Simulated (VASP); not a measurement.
Level of theory: r2SCAN meta-GGA, VASP's PBE PAW potentials (set 64) (plane waves; VASP 6.6.1).

VASP input:

INCAR:
```
# general
SYSTEM  = Te
PREC    = Accurate
ENCUT   = 500
LREAL   = F   # projection in real space or not
LASPH   = T   # aspherical one-centre terms

# electronic loop
EDIFF   = 1E-6   # SCF stop (eV)
NELM    = 100
ALGO    = Normal   # blocked Davidson
LMAXMIX = 4
LMIXTAU = T

# smearing
ISMEAR  = 1   # Methfessel-Paxton
SIGMA   = 0.1

# functional
METAGGA = R2SCAN

# ions
IBRION  = 2
NSW     = 40   # most ionic steps
ISIF    = 3   # ions, shape and volume
EDIFFG  = -0.02   # ionic stop
PSTRESS = 100   # kbar

# output
LWAVE   = F
LCHARG  = F
```

**POSCAR**
```
Te
1
    2.0194327236    -3.4977584461     0.0000000000
    2.0194327236     3.4977584461    -0.0000000000
    0.0000000000     0.0000000000     5.9673778385
Te
3
Direct
  0.9999999998   0.2971848094   0.6666670000
  0.7028151909   0.7028151909   0.0000000000
  0.2971848094   0.9999999998   0.3333330000
```

### KPOINTS
```
Automatic mesh
0
Gamma
9 9 5
0 0 0
```

POTCAR, in this order: Te (PBE.64 set). Program: vasp_std.

Output of the run:

File OSZICAR:
```
       N       E                     dE             d eps       ncg     rms          rms(c)
DAV:   1     0.118680372595E+02    0.11868E+02   -0.69234E+03  1300   0.114E+03
DAV:   2    -0.734281863694E+02   -0.85296E+02   -0.81929E+02  1789   0.165E+02
DAV:   3    -0.785114540129E+02   -0.50833E+01   -0.50254E+01  1570   0.458E+01
DAV:   4    -0.785802398439E+02   -0.68786E-01   -0.68727E-01  1438   0.649E+00
DAV:   5    -0.785816990821E+02   -0.14592E-02   -0.14592E-02  1579   0.986E-01    0.134E+01
DAV:   6    -0.761694761633E+02    0.24122E+01   -0.22631E-01  1310   0.483E+00    0.986E+00
DAV:   7    -0.742651135011E+02    0.19044E+01   -0.10643E+00  1310   0.721E+00    0.742E+00
DAV:   8    -0.755061659941E+02   -0.12411E+01   -0.39863E-01  1300   0.518E+00    0.767E-01
DAV:   9    -0.756726785996E+02   -0.16651E+00   -0.53833E-02  1355   0.192E+00    0.985E-01
DAV:  10    -0.757188088335E+02   -0.46130E-01   -0.33511E-02  1300   0.181E+00    0.226E-01
DAV:  11    -0.757164863692E+02    0.23225E-02   -0.13904E-03  1440   0.323E-01    0.228E-01
DAV:  12    -0.757179020106E+02   -0.14156E-02   -0.20655E-04  1370   0.118E-01    0.147E-01
DAV:  13    -0.757199839561E+02   -0.20819E-02   -0.24754E-03  1310   0.471E-01    0.192E-01
DAV:  14    -0.757199320198E+02    0.51936E-04   -0.58844E-05  1455   0.590E-02    0.155E-01
DAV:  15    -0.757205673944E+02   -0.63537E-03   -0.87784E-05  1315   0.804E-02    0.141E-01
DAV:  16    -0.757206375332E+02   -0.70139E-04   -0.28333E-05  1390   0.419E-02    0.110E-01
DAV:  17    -0.757209666471E+02   -0.32911E-03   -0.18760E-04  1310   0.135E-01    0.648E-02
DAV:  18    -0.757209675069E+02   -0.85983E-06   -0.76914E-06  1455   0.202E-02
   1 F= -.70459315E+02 E0= -.70459565E+02  d E =-.704593E+02
       N       E                     dE             d eps       ncg     rms          rms(c)
DAV:   1    -0.757275784282E+02   -0.66118E-02   -0.84439E-03  1305   0.499E-01    0.802E-02
DAV:   2    -0.757275476708E+02    0.30757E-04   -0.19172E-04  1395   0.978E-02    0.402E-02
DAV:   3    -0.757275446499E+02    0.30209E-05   -0.69548E-05  1425   0.624E-02    0.205E-02
DAV:   4    -0.757275457576E+02   -0.11077E-05   -0.53701E-06  1445   0.189E-02    0.160E-02
DAV:   5    -0.757275427127E+02    0.30449E-05   -0.18449E-06   885   0.133E-02    0.939E-03
DAV:   6    -0.757275429676E+02   -0.25490E-06   -0.26341E-06  1016   0.163E-02
   2 F= -.70459556E+02 E0= -.70459786E+02  d E =-.241348E-03
       N       E                     dE             d eps       ncg     rms          rms(c)
DAV:   1    -0.757353855526E+02   -0.78428E-02   -0.12471E-02  1305   0.605E-01    0.654E-02
DAV:   2    -0.757353266404E+02    0.58912E-04   -0.28399E-04  1390   0.119E-01    0.382E-02
DAV:   3    -0.757353180583E+02    0.85821E-05   -0.11426E-04  1415   0.783E-02    0.189E-02
DAV:   4    -0.757353206577E+02   -0.25994E-05   -0.75307E-06  1465   0.234E-02    0.186E-02
DAV:   5    -0.757353175265E+02    0.31312E-05   -0.22108E-06   941   0.141E-02    0.106E-02
DAV:   6    -0.757353162236E+02    0.13029E-05   -0.34672E-06  1246   0.184E-02    0.294E-03
DAV:   7    -0.757353186078E+02   -0.23843E-05   -0.97649E-07   660   0.995E-03    0.145E-03
DAV:   8    -0.757353186023E+02    0.55056E-08   -0.55622E-08   665   0.256E-03
   3 F= -.70459668E+02 E0= -.70459897E+02  d E =-.353043E-03
       N       E                     dE             d eps       ncg     rms          rms(c)
DAV:   1    -0.757218174269E+02    0.13501E-01   -0.10749E-02  1310   0.584E-01    0.179E-01
DAV:   2    -0.757218014210E+02    0.16006E-04   -0.35102E-04  1420   0.127E-01    0.488E-02
DAV:   3    -0.757217923894E+02    0.90316E-05   -0.38832E-05  1435   0.462E-02    0.302E-02
DAV:   4    -0.757217882665E+02    0.41229E-05   -0.20016E-05  1330   0.273E-02    0.220E-02
DAV:   5    -0.757217889245E+02   -0.65799E-06   -0.22066E-06   908   0.134E-02
   4 F= -.70459585E+02 E0= -.70459784E+02  d E =0.833646E-04
       N       E                     dE             d eps       ncg     rms          rms(c)
DAV:   1    -0.757308027300E+02   -0.90145E-02   -0.47348E-03  1310   0.386E-01    0.118E-01
DAV:   2    -0.757307946338E+02    0.80961E-05   -0.15773E-04  1420   0.856E-02    0.325E-02
DAV:   3    -0.757307876569E+02    0.69769E-05   -0.17396E-05  1415   0.307E-02    0.204E-02
DAV:   4    -0.757307808793E+02    0.67776E-05   -0.89893E-06  1320   0.190E-02    0.150E-02
DAV:   5    -0.757307805365E+02    0.34285E-06   -0.96671E-07   650   0.965E-03
   5 F= -.70459709E+02 E0= -.70459935E+02  d E =-.405318E-04
```

### OUTCAR
```
------------------------ aborting loop because EDIFF is reached ----------------------------------------
  FORCE on cell =-STRESS in cart. coord.  units (eV):
  Direction    XX          YY          ZZ          XY          YZ          ZX
  --------------------------------------------------------------------------------------
  Total        5.2655014      5.2654940      5.2690179      0.0000000      0.0000000      0.0000000
  in kB       99.8943211     99.8941794     99.9610333      0.0000000      0.0000000      0.0000000
  external PRESSURE =      -0.0834887 kB  Pullay stress =     100.0000000 kB
  volume of cell :       84.45
      direct lattice vectors                 reciprocal lattice vectors
     2.024864261 -3.507165290 -0.000000000     0.246930132 -0.142565280  0.000000000
     2.024864261  3.507165290 -0.000000000     0.246930132  0.142565280 -0.000000000
     0.000000000  0.000000000  5.946033800     0.000000000  0.000000000  0.168179333
 POSITION                                       TOTAL-FORCE (eV/Angst)
 -----------------------------------------------------------------------------------
      2.62749     -2.46339      3.96402         0.002796      0.004843      0.000000
      2.84448      0.00000     -0.00000        -0.005592     -0.000000     -0.000000
      2.62749      2.46339      1.98201         0.002796     -0.004843     -0.000000
 -----------------------------------------------------------------------------------
    total drift:                               -0.000205     -0.000391      0.000016
  FREE ENERGIE OF THE ION-ELECTRON SYSTEM (eV)
  ---------------------------------------------------
  free  energy   TOTEN  =       -75.7307805365 eV

  energy  without entropy=      -75.7314585882  energy(sigma->0) =      -75.73100655
  enthalpy is  TOTEN    =       -70.4597086836 eV   P V=        5.2710718528

 reached required accuracy - stopping structural energy minimisation
```
(Selected blocks of OUTCAR.)

File CONTCAR:
```
Te
   1.00000000000000
     2.0248642608803031   -3.5071652902665535   -0.0000000000000000
     2.0248642608803031    3.5071652902665535   -0.0000000000000000
     0.0000000000000000    0.0000000000000000    5.9460338003939981
  Te
     3
Direct
     0.9999999997989805    0.2976125641666507    0.6666669999999968
     0.7023874361343636    0.7023874361343636    0.0000000000000000
     0.2976125641666507    0.9999999997989805    0.3333330000000032
```

The crystal is elemental Te in the trigonal structure. This run relaxes it under an external pressure of 10 GPa, where the phase is hypothetical: real tellurium changes to other structures at lower pressure. Symmetry was kept, so distortions that lower it aren't found.
